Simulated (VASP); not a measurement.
# MgAl15N15O (a cell with a defect) in VASP: single point with PBE

Aim: the single point of MgAl15N15O (a cell with a defect) with PBE.

Program: VASP 6.6.1. These are calculated values, not measurements. Logs are shortened: lines on timing, memory, paths and dates and some standing lists are left out, and cuts for length are marked.

### 1 The cell of the first run

The cell holds a defect, 32 atoms: a = 7.566 Å, b = 7.566 Å, c = 7.566 Å, α = 109.47°, β = 109.47°, γ = 109.47°.

### 2 Single point, PBE

INCAR reads:

```
ALGO = Normal ; EDIFF = 1E-6
ENCUT = 520 ; GGA = PE
ISIF = 2 ; ISMEAR = 0
LASPH = True ; LCHARG = True
LELF = True ; LREAL = Auto
LUSENCCL = False ; LVHAR = True
LWAVE = False ; NBANDS = 86
NELM = 80 ; PREC = Accurate
SIGMA = 0.01
```

KPOINTS reads:

```
k-points
0
Gamma
  2 2 2
```

POSCAR reads:

```
MgAl15N15O
1.0
   -4.3679871192      4.3679871192     -4.3679871192
    4.3679871192      4.3679871192      4.3679871192
    4.3679871192     -4.3679871192     -4.3679871192
Mg Al O N
1 15 1 15
Direct
    0.0000000000      0.0030434248      0.0000000000
    0.2525680584      0.5001754936      0.2525680584
    0.5008606456      0.0002789909      0.5008606456
    0.7435866587      0.4918380716      0.7435866587
    0.7474319416      0.2476074352      0.0000000000
    0.0000000000      0.7482514129      0.2564133413
    0.2517945537      0.2528660083      0.5008414582
    0.4991585418      0.7520245500      0.7509530955
    0.4991393544      0.4994183453      0.0000000000
    0.7482054463      0.0010714546      0.2490469045
    0.0000000000      0.4994183453      0.4991393544
    0.2490469045      0.0010714546      0.7482054463
    0.2564133413      0.7482514129      0.0000000000
    0.5008414582      0.2528660083      0.2517945537
    0.7509530955      0.7520245500      0.4991585418
    0.0000000000      0.2476074352      0.7474319416
    0.0000000000      0.7310688137      0.0000000000
    0.2655920551      0.2644354357      0.2655920551
    0.5011770768      0.7524948244      0.5011770768
    0.7509581694      0.2506912376      0.7509581694
    0.7344079449     -0.0011566194      0.0000000000
    0.0000000000      0.4997330682      0.2490418306
    0.2502986880     -0.0006010685      0.4960446554
    0.5039553446      0.5033542761      0.7542540326
    0.4988229232      0.2513177476      0.0000000000
    0.7497013120      0.7491002435      0.2457459674
    0.0000000000      0.2513177476      0.4988229232
    0.2457459674      0.7491002435      0.7497013120
    0.2490418306      0.4997330682      0.0000000000
    0.4960446554     -0.0006010685      0.2502986880
    0.7542540326      0.5033542761      0.5039553446
    0.0000000000     -0.0011566194      0.7344079449
```

Potentials or basis: VASP PAW PBE potentials, release 64 (Mg, Al, O, N).

Launch:

```
cat potpaw_PBE.64/Mg/POTCAR potpaw_PBE.64/Al/POTCAR potpaw_PBE.64/O/POTCAR potpaw_PBE.64/N/POTCAR > POTCAR
mpirun -np 1 vasp_std > vasp.out
```

OUTCAR:

```text
EDIFF = 1E-6
   ENCUT = 520
   GGA = PE
   ISIF = 2
   ISMEAR = 0
   LASPH = True
   LREAL = Auto
   NELM = 80
   PREC = Accurate

 ion  position               nearest neighbor table
   1  0.000  0.003  0.000-  18 2.00  21 2.00  32 2.00  17 2.06   2 3.07   5 3.07  16 3.07   7 3.09
                            10 3.09  12 3.09  14 3.09  15 3.09   8 3.09  13 3.16   6 3.16   4 3.16
   2  0.253  0.500  0.253-  18 1.85  19 1.89  22 1.90  29 1.90   7 3.06  14 3.06   1 3.07   8 3.08
                            15 3.08   9 3.08  11 3.08   3 3.09   6 3.09  13 3.09  16 3.12   5 3.12
   3  0.501  0.000  0.501-  19 1.88  23 1.88  30 1.88  20 1.89   4 3.04   8 3.08  15 3.08  16 3.08
                             5 3.08  10 3.08  12 3.08   2 3.09  13 3.09   6 3.09   7 3.10  14 3.10
   4  0.744  0.492  0.744-  20 1.86  24 1.87  31 1.87  17 1.90   3 3.04   7 3.04  14 3.04   5 3.09
                            16 3.09   9 3.09  11 3.09  15 3.12   8 3.12   1 3.16   6 3.17  13 3.17
   5  0.747  0.248  0.000-  21 1.85  25 1.89  22 1.90  20 1.90  10 3.06   8 3.06   1 3.07  14 3.08
                            12 3.08   3 3.08  11 3.08   9 3.09   6 3.09   4 3.09   2 3.12  16 3.12
   6  0.000  0.748  0.256-  22 1.86  23 1.87  26 1.87  17 1.90  11 3.04  15 3.04  12 3.04   5 3.09
                             2 3.09   3 3.09   9 3.09  10 3.12   7 3.12   1 3.16  13 3.17   4 3.17
   7  0.252  0.253  0.501-  18 1.85  27 1.90  23 1.90  24 1.91   4 3.04   2 3.06  14 3.08  11 3.08
                            16 3.08   8 3.08  12 3.08   9 3.08   1 3.09   3 3.10  10 3.11   6 3.12
   8  0.499  0.752  0.751-  21 1.85  19 1.90  24 1.90  28 1.91  13 3.04   5 3.06  10 3.08   3 3.08
                             2 3.08   7 3.08  12 3.08  11 3.08   1 3.09   9 3.10  15 3.11   4 3.12
   9  0.499  0.499  0.000-  25 1.88  24 1.88  26 1.88  29 1.89  13 3.04  12 3.08  14 3.08   2 3.08
[... 17 lines left out ...]
  19  0.501  0.752  0.501-   3 1.88   2 1.89   8 1.90  15 1.90
  20  0.751  0.251  0.751-   4 1.86   3 1.89   5 1.90  16 1.90
  21  0.734  0.999  0.000-  10 1.85   8 1.85   5 1.85   1 2.00
  22  0.000  0.500  0.249-   6 1.86  11 1.89   5 1.90   2 1.90
[... 8 lines left out ...]
  31  0.754  0.503  0.504-   4 1.87  11 1.88  15 1.90  14 1.91
  32  0.000  0.999  0.734-  12 1.85  15 1.85  16 1.85   1 2.00

  LATTYP: Found a body centered cubic cell.
 ALAT       =     8.7359742384

  Lattice vectors:

 A1 = (  -4.3679871192,   4.3679871192,  -4.3679871192)
 A2 = (   4.3679871192,   4.3679871192,   4.3679871192)
 A3 = (   4.3679871192,  -4.3679871192,  -4.3679871192)

Analysis of symmetry for initial positions (statically):
=====================================================================
 Subroutine PRICEL returns:
 Original cell was already a primitive cell.

 Routine SETGRP: Setting up the symmetry group for a
 body centered cubic supercell.

 Subroutine GETGRP returns: Found  6 space group operations
 (whereof  6 operations were pure point group operations)
 out of a pool of 48 trial point group operations.

The static configuration has the point symmetry C_3v.

Analysis of symmetry for dynamics (positions and initial velocities):
=====================================================================
 Subroutine PRICEL returns:
 Original cell was already a primitive cell.

 Routine SETGRP: Setting up the symmetry group for a
 body centered cubic supercell.

 Subroutine GETGRP returns: Found  6 space group operations
 (whereof  6 operations were pure point group operations)
 out of a pool of 48 trial point group operations.

The dynamic configuration has the point symmetry C_3v.

 Subroutine INISYM returns: Found  6 space group operations
 (whereof  6 operations are pure point group operations),
 and found     1 'primitive' translations

----------------------------------------------------------------------------------------

                                     Primitive cell

  volume of cell :     333.3527

  direct lattice vectors                    reciprocal lattice vectors
    -4.367987119  4.367987119 -4.367987119     0.000000000  0.114469202 -0.114469202
     4.367987119  4.367987119  4.367987119     0.114469202  0.114469202  0.000000000
     4.367987119 -4.367987119 -4.367987119     0.114469202  0.000000000 -0.114469202

  length of vectors
     7.565575617  7.565575617  7.565575617     0.161883898  0.161883898  0.161883898

  position of ions in fractional coordinates (direct lattice)
     0.000000000  0.003043425  0.000000000
     0.252568058  0.500175494  0.252568058
     0.500860646  0.000278991  0.500860646
     0.743586659  0.491838072  0.743586659
     0.747431942  0.247607435  0.000000000
     0.000000000  0.748251413  0.256413341
[... 24 lines left out ...]
     0.754254033  0.503354276  0.503955345
     0.000000000  0.998843381  0.734407945

  ion indices of the primitive-cell ions
   primitive index   ion index
                 1           1
                 2           2
                 3           3
                 4           4
                 5           5
                 6           6
[... 24 lines left out ...]
                31          31
                32          32

----------------------------------------------------------------------------------------

 KPOINTS: k-points

Automatic generation of k-mesh.
 Grid dimensions read from file:
 generate k-points for:    2    2    2

 Generating k-lattice:

  Cartesian coordinates                     Fractional coordinates (reciprocal lattice)
     0.000000000  0.057234601 -0.057234601     0.500000000  0.000000000  0.000000000
     0.057234601  0.057234601  0.000000000     0.000000000  0.500000000  0.000000000
     0.057234601  0.000000000 -0.057234601     0.000000000  0.000000000  0.500000000

  Length of vectors
     0.080941949  0.080941949  0.080941949

  Shift w.r.t. Gamma in fractional coordinates (k-lattice)
     0.000000000  0.000000000  0.000000000

 Subroutine IBZKPT returns following result:
 ===========================================

 Found      4 irreducible k-points:

 Following reciprocal coordinates:
            Coordinates               Weight
  0.000000  0.000000  0.000000      1.000000
  0.500000  0.000000  0.000000      3.000000
  0.000000  0.500000  0.000000      3.000000
  0.500000  0.500000  0.500000      1.000000
   k-points           NKPTS =      4   k-points in BZ     NKDIM =      4   number of bands    NBANDS=     86
   number of dos      NEDOS =    301   number of ions     NIONS =     32
   total plane-waves  NPLWV = 175616
   dimension x,y,z NGX =    56 NGY =   56 NGZ =   56
   dimension x,y,z NGXF=   112 NGYF=  112 NGZF=  112
   ions per type =               1  15   1  15
   NGX,Y,Z   is equivalent  to a cutoff of  12.31, 12.31, 12.31 a.u.
   NGXF,Y,Z  is equivalent  to a cutoff of  24.61, 24.61, 24.61 a.u.
 SYSTEM =  unknown system
   PREC   = accura    normal or accurate (medium, high low for compatibility)
   ISTART =      0    job   : 0-new  1-cont  2-samecut
   ICHARG =      2    charge: 1-file 2-atom 10-const
   ISPIN  =      1    spin polarized calculation?
   LNONCOLLINEAR =      F non collinear calculations
   LSORBIT =      F    spin-orbit coupling
   LASPH  =      T    aspherical Exc in radial PAW
   ENCUT  =  520.0 eV  38.22 Ry    6.18 a.u.  14.07 14.07 14.07*2*pi/ulx,y,z
   NELM   =     80;   NELMIN=  2; NELMDL= -5     # of ELM steps
   EDIFF  = 0.1E-05   stopping-criterion for ELM
   LREAL  =      T    real-space projection
   EDIFFG = 0.1E-04   stopping-criterion for IOM
   NSW    =      0    number of steps for IOM
   IBRION =     -1    ionic relax: 0-MD 1-quasi-New 2-CG
   NFREE  =      0    steps in history (QN), initial steepest desc. (CG)
   ISIF   =      2    stress and relaxation
   ISYM   =      2    0-nonsym 1-usesym 2-fastsym
   POTIM  = 0.5000    time-step for ionic-motion
   TEBEG  =    0.0;   TEEND  =   0.0 temperature during run
   PSTRESS=    0.0 pullay stress
   NELECT =     128.0000    total number of electrons
   NUPDOWN=      -1.0000    fix difference up-down
   EMIN   =  10.00;   EMAX   =-10.00  energy-range for DOS
   EFERMI =   0.00;   METHOD = LEGACY
   ISMEAR =     0;   SIGMA  =   0.01  broadening in eV -4-tet -1-fermi 0-gaus
   EFERMI_NEDOS =   21; number of points for ismear=-14 and -15
   IALGO  =     38    algorithm
   IMIX   =      4    mixing-type and parameters
     AMIX     =   0.40;   BMIX     =  1.00
     AMIX_MAG =   1.60;   BMIX_MAG =  1.00
  volume/ion in A,a.u.               =      10.42        70.30
  Fermi-wavevector in a.u.,A,eV,Ry     =   1.189899  2.248583 19.263943  1.415860
  Thomas-Fermi vector in A             =   2.325996
   LORBIT       =      0    0 simple, 1 ext, 2 COOP (PROOUT), +10 PAW based schemes
   GGA     = PE    functional components
   LHFCALC =     F    Hartree Fock is set to
   AEXX    =    0.0000 exact exchange contribution
   IVDW    =     0    specifies the selected vdW correction
   LEPSILON=     F    determine dielectric tensor
   LRPA    =     F    only Hartree local field effects (RPA)
 non-spin polarized calculation
 Gauss-broadening in eV      SIGMA  =   0.01
  energy-cutoff  :      520.00
  volume of cell :      333.35
 maximum number of plane-waves:      8992
   NGX = 29   NGY = 29   NGZ = 29

 number of electron     127.9999990 magnetization

 Free energy of the ion-electron system (eV)
  ---------------------------------------------------
  ext. energy  EPLUGINS =         0.00000000
  ---------------------------------------------------
  free energy    TOTEN  =      -233.22167055 eV

  energy without entropy =     -233.22167055  energy(sigma->0) =     -233.22167055

 E-fermi :   6.1390     XC(G=0): -10.8943

 val. band max:        6.0151640288   @ k =   0.0000   0.5000   0.0000
 cond. band min:       9.0652641020   @ k =   0.0000   0.0000   0.0000
 fundamental gap:      3.0501000731
 Fermi energy:         6.1389604470

 k-point     1 :       0.0000    0.0000    0.0000
  band No.  band energies     occupation
      1     -12.7804      2.00000
      2      -9.0105      2.00000
      3      -7.3818      2.00000
      4      -7.3818      2.00000
      5      -7.3684      2.00000
      6      -7.3684      2.00000
[... 305 lines left out ...]
     75      11.9951      0.00000
     76      11.9951      0.00000
 [bands above 76 left out]

------------------------ aborting loop because EDIFF is reached ----------------------------------------

  FORCE on cell =-STRESS in cart. coord.  units (eV):
  Direction    XX          YY          ZZ          XY          YZ          ZX
  --------------------------------------------------------------------------------------
  -------------------------------------------------------------------------------------
  Total       13.5357921     13.5357921     13.5357921      0.2073101      0.2073101      0.2073101
  in kB       65.0564287     65.0564287     65.0564287      0.9963847      0.9963847      0.9963847
  external PRESSURE =      65.0564287 kB  Pullay stress =       0.0000000 kB

 VOLUME and BASIS-vectors are now :
 -----------------------------------------------------------------------------
  energy-cutoff  :      520.00
  volume of cell :      333.35
      direct lattice vectors                 reciprocal lattice vectors
    -4.367987119  4.367987119 -4.367987119     0.000000000  0.114469202 -0.114469202
     4.367987119  4.367987119  4.367987119     0.114469202  0.114469202  0.000000000
     4.367987119 -4.367987119 -4.367987119     0.114469202  0.000000000 -0.114469202

 POSITION                                       TOTAL-FORCE (eV/Angst)
 -----------------------------------------------------------------------------------
      0.01329      0.01329      0.01329         0.014651      0.014651      0.014651
      2.18476      2.18476     -0.02167         0.002260      0.002260      0.002714
      0.00122      0.00122     -4.37429         0.001153      0.001153      0.006709
      2.14834      2.14834     -4.34761        -0.000370     -0.000370      0.012944
     -2.18323      4.34632     -2.18323         0.002260      0.002714      0.002260
      4.38836      2.14834      2.14834         0.012944     -0.000370     -0.000370
[... 24 lines left out ...]
      1.10534      3.29195     -3.29720        -0.005014      0.003357      0.012399
      7.57082      1.15505      1.15505        -0.011613     -0.006604     -0.006604
 -----------------------------------------------------------------------------------
    total drift:                               -0.003268     -0.003268     -0.003262

  FREE ENERGIE OF THE ION-ELECTRON SYSTEM (eV)
  ---------------------------------------------------
  free  energy   TOTEN  =      -233.2216705513 eV

  energy  without entropy=     -233.2216705513  energy(sigma->0) =     -233.22167055
```

It took 31 s on 1 × NVIDIA H100 80GB with 1 thread of AMD EPYC 7R13 (Zen 3), shared host; peak memory 1.4 GiB.

What came out:

```
Free energy            : -233.2217 eV
Pressure               : 6.5 GPa
Largest force          : 0.025 eV/Å
Band gap on the k mesh : 3.05 eV
```

Forces in eV/Å, atoms in the order of the input:
```
Mg   0.015  0.015  0.015
Al   0.002  0.002  0.003
Al   0.001  0.001  0.007
Al   0.000  0.000  0.013
Al   0.002  0.003  0.002
Al   0.013  0.000  0.000
Al  -0.002 -0.010 -0.004
Al  -0.010 -0.004 -0.002
Al   0.001  0.007  0.001
Al  -0.002 -0.004 -0.010
Al   0.007  0.001  0.001
Al  -0.004 -0.002 -0.010
Al   0.000  0.013  0.000
Al  -0.010 -0.002 -0.004
Al  -0.004 -0.010 -0.002
Al   0.003  0.002  0.002
O    0.001  0.001  0.001
N   -0.007 -0.007 -0.012
N   -0.001 -0.001 -0.002
N    0.001  0.001 -0.007
N   -0.007 -0.012 -0.007
N   -0.007  0.001  0.001
N    0.012  0.003 -0.005
N    0.003 -0.005  0.012
N   -0.001 -0.002 -0.001
N    0.012 -0.005  0.003
N   -0.002 -0.001 -0.001
N   -0.005  0.012  0.003
N    0.001 -0.007  0.001
N    0.003  0.012 -0.005
N   -0.005  0.003  0.012
N   -0.012 -0.007 -0.007
```

Caveat: the k points lie up to 0.51 Å⁻¹ apart.
